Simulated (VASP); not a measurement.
A run of VASP 6.6.1:

File POSCAR:

```
ZrBr3
1.0
    7.5136600000      0.0000000000      0.0000000000
   -3.7568300000      6.5070200000      0.0000000000
    0.0000000000      0.0000000000      6.2680900000
Zr Br
2 6
Direct
    0.0000000000      0.0000000000      0.0000000000
    0.0000000000      0.0000000000      0.5000000000
    0.7058510000      0.7058510000      0.2500000000
    0.7058510000      0.0000000000      0.7500000000
    0.2941490000      0.2941490000      0.7500000000
    0.0000000000      0.2941490000      0.2500000000
    0.2941490000      0.0000000000      0.2500000000
    0.0000000000      0.7058510000      0.7500000000
```

File INCAR.step1:

```
ALGO = Normal
EDIFF = 1E-6
ENCUT = 520
GGA = PE
ISIF = 2
ISMEAR = 0
KPAR = 2
LASPH = True
LCHARG = True
LMAXMIX = 4
LREAL = False
LWAVE = False
NELM = 60
PREC = Accurate
SIGMA = 0.1
```

Contents of KPOINTS.step1:

```
k-points
0
Gamma
  6 6 6
```

The input INCAR.step2:

```
ALGO = Normal
EDIFF = 1E-6
ENCUT = 520
GGA = PE
ICHARG = 11
ISIF = 2
ISMEAR = 0
KPAR = 2
LASPH = True
LCHARG = False
LMAXMIX = 4
LREAL = False
LWAVE = False
NELM = 60
PREC = Accurate
SIGMA = 0.05
```

Contents of KPOINTS.step2:

```
path GMKGALHA,LM,KH
10
line-mode
reciprocal
 0.0000000000  0.0000000000  0.0000000000  G
 0.5000000000  0.0000000000  0.0000000000  M

 0.5000000000  0.0000000000  0.0000000000  M
 0.3333333333  0.3333333333  0.0000000000  K

 0.3333333333  0.3333333333  0.0000000000  K
 0.0000000000  0.0000000000  0.0000000000  G

 0.0000000000  0.0000000000  0.0000000000  G
 0.0000000000  0.0000000000  0.5000000000  A

 0.0000000000  0.0000000000  0.5000000000  A
 0.5000000000  0.0000000000  0.5000000000  L

 0.5000000000  0.0000000000  0.5000000000  L
 0.3333333333  0.3333333333  0.5000000000  H

 0.3333333333  0.3333333333  0.5000000000  H
 0.0000000000  0.0000000000  0.5000000000  A

 0.5000000000  0.0000000000  0.5000000000  L
 0.5000000000  0.0000000000  0.0000000000  M

 0.3333333333  0.3333333333  0.0000000000  K
 0.3333333333  0.3333333333  0.5000000000  H
```

Potentials or basis: VASP PAW PBE potentials, release 64 (Zr_sv, Br).

Launch:

```console
$ cat potpaw_PBE.64/Zr_sv/POTCAR potpaw_PBE.64/Br/POTCAR > POTCAR
$ cp INCAR.step1 INCAR
$ cp KPOINTS.step1 KPOINTS
$ mpirun -np 2 vasp_std > vasp.out
$ cp INCAR.step2 INCAR
$ cp KPOINTS.step2 KPOINTS
$ mpirun -np 2 vasp_std > vasp.out
```

Hardware: 2 MPI ranks on Intel(R) Xeon(R) Platinum 8259CL CPU @ 2.50GHz (Skylake/Cascade Lake) (shared host).

How long does it take, and how much memory?

Run time: 11 min on 2 MPI ranks on Intel(R) Xeon(R) Platinum 8259CL CPU @ 2.50GHz (Skylake/Cascade Lake), on a shared host, peak memory 0.94 GiB a rank. Counts: scf iterations 9, k points 90.
